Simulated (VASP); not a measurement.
Here is the system:

```yaml
crystal:
  lattice:
    - [0.00000, 2.95603, 3.02029]
    - [3.08418, 0.00000, 3.02029]
    - [3.08418, 2.95603, 0.00000]
  atoms:
    - { symbol: Cu, position: [0.00000, 0.00000, 0.00000] }
    - { symbol: I, position: [0.23661, 0.26339, 0.26339] }
```

Calculation: PBE GGA, VASP's PBE PAW potentials (set 64) (plane waves; VASP). Run with 400 eV cut-off, 7×7×7 Γ-centred mesh, Gaussian smearing of 0.050 eV, potentials Cu I.

**Question.** Give the stress tensor in GPa (positive for a compressed cell).

**Answer.** 
```
 0.32   0.00   0.00
 0.00   1.14  -0.92
 0.00  -0.92   0.81
```
The pressure is its mean diagonal, 0.76 GPa.

The compound is CuI in the zinc blende structure. The cell was not relaxed at this level, atoms are displaced from their ideal sites.
